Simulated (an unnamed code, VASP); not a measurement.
# Hg2C (antifluorite type (invented)) in two plane-wave programs

Aim: how closely do two programs agree when they are given the same cell, functional and k mesh? The cell is generated by rule, not measured, and may not be a known phase. The cell is taken from a series of runs on this material, whose earlier steps may have relaxed, scaled, displaced or heated it; both programs get it as it stands.

Program: the unnamed code. Level of theory: plane waves, with VASP 6.6.1 beside it; PBE. Results are calculated unless marked as measured.

**1. The starting structure**

The structure is cubic, space group Fm-3m (No. 225). The conventional cell has a = 5.019 Å, b = 5.019 Å, c = 5.019 Å, α = 90.00°, β = 90.00°, γ = 90.00°. Nearest to C lie 8 Hg at 2.17 Å. Hg has 4 C at 2.17 Å nearest. Farther neighbours are not listed.

**2. The unnamed code: relaxation of cell and atoms, PBE**

The unnamed code runs on its default PAW (the set named soft_2) files.

The relaxed volume is the usual yardstick between codes: in a stiff, nearly cubic crystal its relative difference is about their pressure difference at one cell divided by the bulk modulus.

input.yaml reads:

```yaml
crystal:
  lattice:
    - [0.0, 2.50951, 2.50951]
    - [2.50951, 0.0, 2.50951]
    - [2.50951, 2.50951, 0.0]
  atoms:
    - { symbol: C, position: [0.0, 0.0, 0.0] }
    - { symbol: Hg, position: [0.25, 0.25, 0.25] }
    - { symbol: Hg, position: [0.75, 0.75, 0.75] }
kpoints:
  mp_grid: { grid: [8, 8, 8] }
hamiltonian:
  xc: pbe
scf:
  occupations: { method: gaussian, width: 0.1 }
output:
  forces: true
  stress: true
  eigenvalues: true
relax:
  adjacent_minimum: "off"
  f_tol: 0.05
  max_steps: 80
  cell: { stress_tol: 0.5 }
```

The run is started by

```
dft run input.yaml --threads 2 --pin off --max-ram 5120MiB --backend cpu --events-out ev --progress --plain --runs-dir out
```

Numbers of over 12 decimals in the logs are rounded to 6 here.

Output:

```text
The last accepted step is kept in <dir> (removed where the run ends without a failure and the disk answers)
Engine: dft, aarch64-unknown-linux-gnu
Pseudopotentials: kind: paw
Pseudopotential: C, paw, valence charge 4, recommended cutoff 420 eV (normal), C.paw
Pseudopotential: Hg, paw, valence charge 20, recommended cutoff 420 eV (normal), Hg.paw
Functional definition: PBE
  parameter kappa = 0.804
  parameter beta = 0.066725
  exchange = pbe_x(kappa = kappa, mu = beta*pi^2/3)
  correlation = pbe_c(beta = beta)
Crystal: 3 atoms, lattice volume = 31.608 Å³
Basis set: ecut = 420 eV, 609 PW (Γ), exchange–correlation on 48×48×48 points (8 copies of the dense FFT grid, shifted against one another)
Bands: 27, of which v1, the nominal top of the filled ones, is band 22 counted from 1 (21 counted from 0)
Symmetry: 48 space group operations
Space group: Fm-3m (ITA 225), of the structure as read, at distance tolerance 3.2e-5 Å
k-points: 29 of 512
Non-local potential: C, projectors of the file, l = 0: 2, l = 1: 2, l = 2: 1
Non-local potential: Hg, projectors of the file, l = 0: 3, l = 1: 2, l = 2: 2, l = 3: 1
PAW form: soft (Blöchl's): semilocal exchange-correlation on the pseudo side does not see the compensation charge
PAW one-centre angular grid: C, 110 points (default); XC on 64 Gauss nodes
PAW one-centre angular grid: Hg, 590 points (default); XC on 64 Gauss nodes
Initial density: superposition of atomic densities (neutral atoms: chi_scale 0, normalization atom), corrected by the library's trained network
Initial wavefunctions: pseudopotential atomic-orbital guess
Functional: x = pbe(κ = 0.804, μ = 0.219515), c = pbe(β = 0.066725)
SCF iter   1: F=—  HF=-27864.935496 eV  |F-HF|=—  |Δ(HF+E_count)|=         —  Δρ=1.24e-2  dr2=5.36e-2  ethr=1.77e-3  ⟨swp⟩=5.2  Hψ=3033  notcnv=0
preconditioner: auto → Kerker (q_TF=auto, 2.883 Å⁻¹)  [metal: Δε(μ)=0.086 eV  Ē_g=15.118 eV  σ=0.100 eV  W_gap=0.44  n_scr=14 (ndim 8)  ℏωp=34.9 eV  f_vac=0.001  D(μ)=1.41/eV (n_scr^D=14)]
SCF iter   2: F=—  HF=-27864.923190 eV  |F-HF|=—  |Δ(HF+E_count)|=   1.23e-2  Δρ=5.10e-3  dr2=8.75e-3  ethr=1.22e-4  ⟨swp⟩=1.6  Hψ=1039  notcnv=0  defer=3
SCF iter   3: F=—  HF=-27864.921146 eV  |F-HF|=—  |Δ(HF+E_count)|=   2.04e-3  Δρ=9.45e-4  dr2=1.04e-4  ethr=1.99e-5  ⟨swp⟩=2.0  Hψ=950  notcnv=0  defer=3
SCF iter   4: F=—  HF=-27864.921193 eV  |F-HF|=—  |Δ(HF+E_count)|=   4.65e-5  Δρ=1.13e-4  dr2=3.55e-6  ethr=2.37e-7  ⟨swp⟩=2.1  Hψ=1152  notcnv=0  defer=3
SCF iter   5: F=—  HF=-27864.921212 eV  |F-HF|=—  |Δ(HF+E_count)|=   1.91e-5  Δρ=2.15e-5  dr2=1.67e-7  ethr=8.07e-9  ⟨swp⟩=2.2  Hψ=997  notcnv=0  defer=3
SCF iter   6: F=-27864.921212 eV  HF=-27864.921212 eV  |F-HF|=8.80e-10  |Δ(HF+E_count)|=   1.64e-8  Δρ=5.51e-6  dr2=1.11e-8  ethr=2.27e-10  ⟨swp⟩=7.1  Hψ=3194  notcnv=0
SCF 1 converged in 6 iterations: F = -27864.921212 eV  dr2 = 1.11e-8
  greatest PAW one-centre occupation: 1.000 electrons in one spin orbital (limit 2), on the Hg atom at site 2 (counted from 0), in its partial waves of l = 0
relax step   1: F+E_penalty+E_count = -27864.92121186 eV  Δ(F+E_penalty+E_count) = +0.000e0 eV  max|allowed force component| = 2.159e-17 eV/Å  Δτ_max = 0.0000 Å  P = +191.468 GPa  Ω = 31.608 Å³  (6 SCF iters, dr2 threshold 1.00e-7 eV, accepted)
[...]
relax step   8: F+E_penalty+E_count = -27872.99924327 eV  Δ(F+E_penalty+E_count) = -7.465e-2 eV  max|allowed force component| = 5.860e-17 eV/Å  Δτ_max = 0.0000 Å  P = +3.317 GPa  Ω = 53.532 Å³  energy of the carried Pulay correction = -2.162e-3 eV  (5 SCF iters, dr2 threshold 3.00e-7 eV, accepted)
[...]
relax step   9: F+E_penalty+E_count = -27873.01856066 eV  Δ(F+E_penalty+E_count) = -1.932e-2 eV  max|allowed force component| = 7.710e-17 eV/Å  Δτ_max = 0.0000 Å  P = +0.559 GPa  Ω = 55.357 Å³  energy of the carried Pulay correction = -4.306e-3 eV  (5 SCF iters, dr2 threshold 3.00e-7 eV, accepted)
[...]
relax step  10: F+E_penalty+E_count = -27873.01861038 eV  Δ(F+E_penalty+E_count) = -4.972e-5 eV  max|allowed force component| = 3.855e-17 eV/Å  Δτ_max = 0.0000 Å  P = -0.100 GPa  Ω = 55.864 Å³  energy of the carried Pulay correction = -4.972e-3 eV  (4 SCF iters, dr2 threshold 3.00e-7 eV, accepted)
[...]
relax step  11: F+E_penalty+E_count = -27873.02332869 eV  Δ(F+E_penalty+E_count) = -4.718e-3 eV  max|allowed force component| = 5.782e-17 eV/Å  Δτ_max = 0.0000 Å  P = -0.117 GPa  Ω = 55.864 Å³  stress off target by 1.17e-1 GPa  SCF on the basis re-selected at this cell (its energy is not comparable with the rows above)  (6 SCF iters)
basis re-selected at this cell: Δ(F+E_penalty+E_count) = -4.718e-3 eV, ΔP = -0.017 GPa vs the last step (what re-selecting the basis moved, of the pressure what is left beyond the Pulay correction that the steps carried, after the strain that the cell walked since its last selection, with what the two solves' SCF thresholds leave and, on support functions, any second-order correction that the steps lacked; it is no m [...]
SCF converged after 6 iterations
Free energy (F): -27873.023329 eV
Harris-Foulkes:  -27873.023329 eV  (|F-HF|=2.21e-9)
Internal energy: -27873.018399 eV  (E = F + TS)
E sigma→0 (E₀):  -27873.020864 eV
Entropy (-TS):   -0.004930 eV (-1.643 meV/atom)
Fermi energy:    13.851467 eV
--- Per-component energies (eV) ---
  E_band       = -792.949282
  E_kinetic    = 1284.197527
  E_local      = -5377.592230  (includes V_loc(G=0)·N_el)
  E_nonlocal   = 173.415092
  E_hartree    = 2296.591082
  E_xc         = -485.965018
  E_vxc        = -580.330724  (∫ρ·V_xc dr)
  E_paw        = -19985.938703  (= ΣΔE_a)
  E_vpaw       = -885.822729  (= ΣTr[D̂ρ^β])
  E_aug_tail   = 0.001801  (compensation charges beyond the density's cutoff)
  E_ewald      = -5777.727949
  E_smearing   = -0.004930  (= −TS)
  E_closure    = 0.000000  (closes the sum)
  Σ components = -27873.023329   (vs F -27873.023329, Δ=0.00e0)
--- Forces (eV/Å), atoms counted from 1 ---
  atom   1  C      0.00000000     0.00000000     0.00000000
  atom   2  Hg    -0.00000000     0.00000000     0.00000000
  atom   3  Hg     0.00000000    -0.00000000    -0.00000000
  max |Σ_I F_I| component: 9.25e-18 eV/Å
--- Stress (GPa, compression-positive) ---
       -0.117241       0.000000       0.000000
        0.000000      -0.117241      -0.000000
        0.000000      -0.000000      -0.117241
  P = ⅓ Tr σ = -0.1172 GPa (-1.172 kbar)
--- Band table (eV; the first three rows and the last of 29) ---
  k-point 0: bands = [... 18 lower, 8.2309, 10.7479, 14.1830, 14.1830, 14.1830, 17.6567, 17.6567, 17.6567, ... 1 higher]
  k-point 1: bands = [... 18 lower, 8.0910, 10.6754, 13.7851, 14.0390, 14.0390, 16.0442, 18.0069, 18.0069, ... 1 higher]
  k-point 2: bands = [... 18 lower, 7.7216, 10.1760, 12.6076, 13.7757, 13.7757, 16.1573, 18.7235, 18.7235, ... 1 higher]
  k-point 28: bands = [... 18 lower, 7.8670, 10.0386, 10.0386, 10.6689, 16.4561, 16.4561, 17.4243, 17.7658, ... 1 higher]
--- Relaxed structure (9 steps of the walk, 9 accepted, 2 SCFs on fresh bases) ---
  F+E_penalty+E_count = -27873.02332869 eV   max|allowed force component| = 5.782e-17 eV/Å   (the final SCF, on the basis selected at the relaxed cell)
  cell:  # Å, volume = 55.8635 Å³
    - [0, 3.034120, 3.034120]
    - [3.034120, 0, 3.034120]
    - [3.034120, 3.034120, 0]
  atoms:
    - { symbol: C, position: [0, 0, 0] }
    - { symbol: Hg, position: [0.25, 0.25, 0.25] }
    - { symbol: Hg, position: [0.750000, 0.750000, 0.750000] }
```

Run time: 8.5 s. Hardware: 2 threads of Arm Neoverse V2, shared host.

The column dr2 measures how far the density is from self-consistency, as an energy; F and HF (Harris–Foulkes) agree once it is small.

**3. VASP: relaxation of cell and atoms, PBE**

The same cell, functional, mesh and smearing now go to VASP, with its own data sets.

Lines of VASP's logs that name or quote its potential files are left out.

INCAR reads:

```
ALGO = Normal ; EDIFF = 1E-7
EDIFFG = -0.05 ; ENCUT = 600
GGA = PE ; IBRION = 2
ISIF = 3 ; ISMEAR = 0
LASPH = T ; LCHARG = F
LREAL = F ; LWAVE = F
NELM = 100 ; NSW = 100
PREC = Accurate ; SIGMA = 0.1
```

POSCAR reads:

```
Hg2C
1.0
    0.0000000000      2.5095100000      2.5095100000
    2.5095100000      0.0000000000      2.5095100000
    2.5095100000      2.5095100000      0.0000000000
C Hg
1 2
Direct
    0.0000000000      0.0000000000      0.0000000000
    0.2500000000      0.2500000000      0.2500000000
    0.7500000000      0.7500000000      0.7500000000
```

KPOINTS reads:

```
k-points
0
Gamma
  8 8 8
```

The projector-augmented-wave data sets are C and Hg (PBE family, release 64).

The run is started by

```
mpirun -np 1 vasp_std > vasp.out
```

Output:

```text
[banner, memory and clock lines left out]
POSCAR found type information on POSCAR C Hg
 POSCAR found :  2 types and       3 ions
 LDA part: xc-table for (Slater+PW92), standard interpolation
 POSCAR, INCAR and KPOINTS ok, starting setup
 FFT: planning ... GRIDC
 FFT: planning ... GRID_SOFT
 FFT: planning ... GRID
 WAVECAR not read
 entering main loop
N       E                     dE             d eps       ncg     rms          rms(c)
DAV:   1     0.258462926284E+03    0.25846E+03   -0.17322E+04  1044   0.188E+03
DAV:   2     0.940938779946E+01   -0.24905E+03   -0.24302E+03  1076   0.441E+02
DAV:   3     0.120401588942E+01   -0.82054E+01   -0.80942E+01  1186   0.832E+01
DAV:   4     0.112029246975E+01   -0.83723E-01   -0.82759E-01  1110   0.712E+00
DAV:   5     0.111978572330E+01   -0.50675E-03   -0.50666E-03  1164   0.467E-01    0.495E+01
DAV:   6     0.387687899931E+01    0.27571E+01   -0.80846E+00  1564   0.306E+01    0.341E+01
DAV:   7     0.387349147210E+01   -0.33875E-02   -0.11527E+00  1046   0.901E+00    0.144E+01
DAV:   8     0.389657968534E+01    0.23088E-01   -0.41744E-02  1194   0.176E+00    0.424E-01
DAV:   9     0.389921554314E+01    0.26359E-02   -0.13341E-02  1308   0.149E+00    0.206E-01
DAV:  10     0.389926444837E+01    0.48905E-04   -0.66277E-04  1076   0.216E-01    0.108E-01
DAV:  11     0.389927219670E+01    0.77483E-05   -0.21789E-04  1208   0.115E-01    0.286E-02
DAV:  12     0.389927781698E+01    0.56203E-05   -0.18798E-05  1220   0.433E-02    0.107E-02
DAV:  13     0.389927807045E+01    0.25347E-06   -0.29530E-06  1082   0.114E-02    0.209E-03
DAV:  14     0.389927800676E+01   -0.63690E-07   -0.44955E-07  1080   0.520E-03
   1 F= 0.38992780E+01 E0= 0.39013992E+01  d E =0.389928E+01
[...]
2 F= -.31693048E+00 E0= -.29864582E+00  d E =-.421621E+01
[...]
3 F= -.13808485E+01 E0= -.13697943E+01  d E =-.528013E+01
[...]
4 F= -.21025548E+01 E0= -.20946265E+01  d E =-.600183E+01
[...]
5 F= -.46181263E+01 E0= -.46150663E+01  d E =-.851740E+01
[...]
6 F= -.41568582E+01 E0= -.41558321E+01  d E =-.805614E+01
[...]
7 F= -.46823183E+01 E0= -.46795190E+01  d E =-.858160E+01
       N       E                     dE             d eps       ncg     rms          rms(c)
DAV:   1    -0.485348803704E+01   -0.17117E+00   -0.35393E+00  1046   0.221E+01    0.269E+00
DAV:   2    -0.470353310415E+01    0.14995E+00   -0.43449E-01  1060   0.872E+00    0.102E+00
DAV:   3    -0.469058910805E+01    0.12944E-01   -0.41451E-02  1138   0.173E+00    0.890E-01
DAV:   4    -0.468946272642E+01    0.11264E-02   -0.15026E-03  1076   0.362E-01    0.507E-01
DAV:   5    -0.468915954310E+01    0.30318E-03   -0.54737E-04  1076   0.203E-01    0.188E-02
DAV:   6    -0.468916341592E+01   -0.38728E-05   -0.28331E-05  1198   0.405E-02    0.134E-02
DAV:   7    -0.468916555415E+01   -0.21382E-05   -0.14085E-06  1116   0.122E-02    0.581E-03
DAV:   8    -0.468916808609E+01   -0.25319E-05   -0.14301E-06  1098   0.999E-03    0.117E-03
DAV:   9    -0.468916809462E+01   -0.85324E-08   -0.14718E-07   646   0.452E-03
   8 F= -.46891681E+01 E0= -.46866676E+01  d E =-.858845E+01
[... lines that VASP prints between these steps are left out, but for these:]
 ZBRENT: interpolating
 ZBRENT: bisectioning
 ZBRENT: interpolating
 ZBRENT: interpolating
 ZBRENT: interpolating
 reached required accuracy - stopping structural energy minimisation
```

OUTCAR, selected parts (step 3):

```text
 ion  position               nearest neighbor table
   1  0.000  0.000  0.000-   3 2.17   3 2.17   3 2.17   2 2.17   3 2.17   2 2.17   2 2.17   2 2.17

   2  0.250  0.250  0.250-   1 2.17   1 2.17   1 2.17   1 2.17   3 2.51   3 2.51   3 2.51   3 2.51
                             3 2.51   3 2.51
   3  0.750  0.750  0.750-   1 2.17   1 2.17   1 2.17   1 2.17   2 2.51   2 2.51   2 2.51   2 2.51
                             2 2.51   2 2.51

----------------------------------------------------------------------------------------

  volume of cell :      31.6080

  direct lattice vectors                    reciprocal lattice vectors
     0.000000000  2.509510000  2.509510000    -0.199242083  0.199242083  0.199242083
     2.509510000  0.000000000  2.509510000     0.199242083 -0.199242083  0.199242083
     2.509510000  2.509510000  0.000000000     0.199242083  0.199242083 -0.199242083

 Following reciprocal coordinates:
            Coordinates               Weight
  0.000000  0.000000  0.000000      1.000000
  0.125000  0.000000  0.000000      8.000000
  0.250000  0.000000  0.000000      8.000000
  0.375000  0.000000  0.000000      8.000000
  0.500000  0.000000  0.000000      4.000000
  0.125000  0.125000  0.000000      6.000000
  0.250000  0.125000  0.000000     24.000000
  0.375000  0.125000  0.000000     24.000000
  0.500000  0.125000  0.000000     24.000000
 -0.375000  0.125000  0.000000     24.000000
 -0.250000  0.125000  0.000000     24.000000
 -0.125000  0.125000  0.000000     12.000000
  0.250000  0.250000  0.000000      6.000000
  0.375000  0.250000  0.000000     24.000000
  0.500000  0.250000  0.000000     24.000000
 -0.375000  0.250000  0.000000     24.000000
 -0.250000  0.250000  0.000000     12.000000
  0.375000  0.375000  0.000000      6.000000
  0.500000  0.375000  0.000000     24.000000
 -0.375000  0.375000  0.000000     12.000000
  0.500000  0.500000  0.000000      3.000000
  0.375000  0.250000  0.125000     24.000000
[...]
18       8.2647      0.00000

 k-point    14 :       0.3750    0.2500    0.0000
  band No.  band energies     occupation
      1      -7.7327      2.00000
      2      -5.0998      2.00000
      3      -4.7936      2.00000
      4      -4.1903      2.00000
      5      -4.1076      2.00000
      6      -4.0000      2.00000
      7      -3.9146      2.00000
      8      -3.5689      2.00000
      9      -3.5044      2.00000
     10      -3.0266      2.00000
     11      -2.5724      2.00000
     12      -0.6239      2.00000
     13       1.0340      2.00000
     14       1.8236      2.00000
     15       3.9400      0.00000
     16       4.6646      0.00000
     17       7.6569      0.00000
     18       8.7906      0.00000

 k-point    15 :       0.5000    0.2500    0.0000
  band No.  band energies     occupation
      1      -7.5104      2.00000
      2      -4.7726      2.00000
      3      -4.5752      2.00000
      4      -4.4092      2.00000
      5      -4.0801      2.00000
      6      -3.9621      2.00000
      7      -3.7298      2.00000
      8      -3.6509      2.00000
      9      -3.1779      2.00000
     10      -3.0866      2.00000
     11      -2.9904      2.00000
     12      -1.5111      2.00000
     13       0.1577      2.00000
     14       1.8527      2.00000
     15       3.8942      0.00000
     16       5.8944      0.00000
     17       7.1131      0.00000
     18       9.5002      0.00000

 k-point    16 :      -0.3750    0.2500    0.0000
  band No.  band energies     occupation
      1      -7.4783      2.00000
      2      -4.6965      2.00000
      3      -4.2947      2.00000
      4      -4.2677      2.00000
      5      -4.1425      2.00000
      6      -4.1066      2.00000
      7      -3.5667      2.00000
      8      -3.5433      2.00000
      9      -3.4031      2.00000
     10      -3.3540      2.00000
     11      -3.0204      2.00000
     12      -1.7837      2.00000
     13      -0.1269      2.00000
     14       2.1832      2.00000
     15       3.8633      0.00000
     16       6.1534      0.00000
     17       7.1486      0.00000
     18       9.6572      0.00000

 [... further k-points ...]

------------------------ aborting loop because EDIFF is reached ----------------------------------------

  FORCE on cell =-STRESS in cart. coord.  units (eV):
  Direction    XX          YY          ZZ          XY          YZ          ZX
  --------------------------------------------------------------------------------------
  augment    72.09168    72.09168    72.09168    -0.00000    -0.00000    -0.00000
  -------------------------------------------------------------------------------------
  Total        0.0248893      0.0248893      0.0248893     -0.0000000     -0.0000000     -0.0000000
  in kB        0.7122377      0.7122377      0.7122377     -0.0000000     -0.0000000     -0.0000000
  external PRESSURE =       0.7122377 kB  Pullay stress =       0.0000000 kB

 VOLUME and BASIS-vectors are now :
 -----------------------------------------------------------------------------
  energy-cutoff  :      600.00
  volume of cell :       55.99
      direct lattice vectors                 reciprocal lattice vectors
     0.000000000  3.036380329  3.036380329    -0.164669753  0.164669753  0.164669753
     3.036380329  0.000000000  3.036380329     0.164669753 -0.164669753  0.164669753
     3.036380329  3.036380329  0.000000000     0.164669753  0.164669753 -0.164669753

 POSITION                                       TOTAL-FORCE (eV/Angst)
 -----------------------------------------------------------------------------------
      0.00000      0.00000      0.00000         0.000000     -0.000000      0.000000
      1.51819      1.51819      1.51819         0.000000      0.000000     -0.000000
      4.55457      4.55457      4.55457        -0.000000      0.000000      0.000000
 -----------------------------------------------------------------------------------
    total drift:                                0.000000      0.000000      0.000000

  FREE ENERGIE OF THE ION-ELECTRON SYSTEM (eV)
  ---------------------------------------------------
  free  energy   TOTEN  =        -4.6891680946 eV

  energy  without entropy=       -4.6841671468  energy(sigma->0) =       -4.68666762

 reached required accuracy - stopping structural energy minimisation

[... 8 further parts left out ...]
```

**4. Side by side**

Known differences besides the potentials themselves: the data sets hold 44 valence electrons in the unnamed code (on its default PAW (the set named soft_2) files) and 28 in VASP; the cutoff is 420 eV in the unnamed code and 600 eV in VASP; the unnamed code adds a Pulay correction to the stress that steers its cell, VASP none. Total energies have different zeros and are not compared.

The two programs side by side:

```
                                         quantity  unnamed  VASP  difference
                                      volume (Å³)   55.86  55.99     -0.22 %
edge a after relaxation, in the typed setting (Å)   4.291  4.294     -0.07 %
```

**5. Summary of results**

| Item | Value |
| --- | --- |
| difference in volume (relaxation of cell and atoms, PBE) | -0.22 % |

**Reading.** The difference in volume is -0.22 % (relaxation of cell and atoms, PBE), within the 1.2 % picked in this series as the mark of a large difference, as far as the stopping tolerances let one tell. The data sets hold unlike numbers of valence electrons (44 in the unnamed code and 28 in VASP), so part of the differences may come from the potentials. Such differences can come from data sets, numerical settings and the points named under the comparisons, not from the functional's error against experiment.

[Lines on the potential files, build, host, timing and source positions are cut from VASP's logs without a mark.]

[Logs are printed without paths, hosts, clocks, repeated set-up lines and the standing remarks that a program may print on its own settings, such as how far it seeks lower states.]

[Hosts, paths, dates, database ids (printed as entryN), source tags and the programs' standing remarks are cut or masked in the printed files.]

[VASP runs that did not converge can be left out without a line of their own.]
